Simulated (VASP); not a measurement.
CsPbCl3 (cubic perovskite): the band gap from VASP (plane waves, PAW) at several levels of theory. Gaps are without spin-orbit coupling. Each level names its cell: its own relaxed one, PBE's, or the starting one. A gap is the smallest over the k-mesh and a band path; hybrids may have named points in place of the path, and GW has the mesh alone.

| level | band gap (eV) |
|---|---|
| LDA (own cell) | 1.52 |
| PBE (own cell) | 2.21 |
| PBEsol (own cell) | 1.85 |
| SCAN (own cell) | 2.32 |
| r2SCAN (own cell) | 2.48 |

The cell of the LDA (own cell) run:

CsPbCl₃ has the cubic space group Pm-3m (No. 221), the cubic perovskite structure, Pearson symbol cP5. Conventional cell: a = b = c = 5.528 Å, α = β = γ = 90.00°. Cs on 1a has 12 Cl at 3.909 Å (cuboctahedral). Pb on 1b is coordinated by 6 Cl at 2.764 Å (octahedral). Cl on 3c is coordinated by 2 Pb at 2.764 Å and 4 Cs at 3.909 Å (octahedral). (Neighbours: up to the widest gap in distance over summed covalent radii, below 1.35, at either atom; cation-cation and far metal-metal contacts left out.)

Only levels that ran to the end are used. Left out are those held back, those with too coarse a band path, GW runs whose mesh misses a band edge, hybrids' fits of cells that aren't cubic and levels without matching references; a question may draw on a part of the rest.

The compound is CsPbCl3 in the cubic perovskite structure, the ideal cubic form; the compound distorts at low or room temperature.
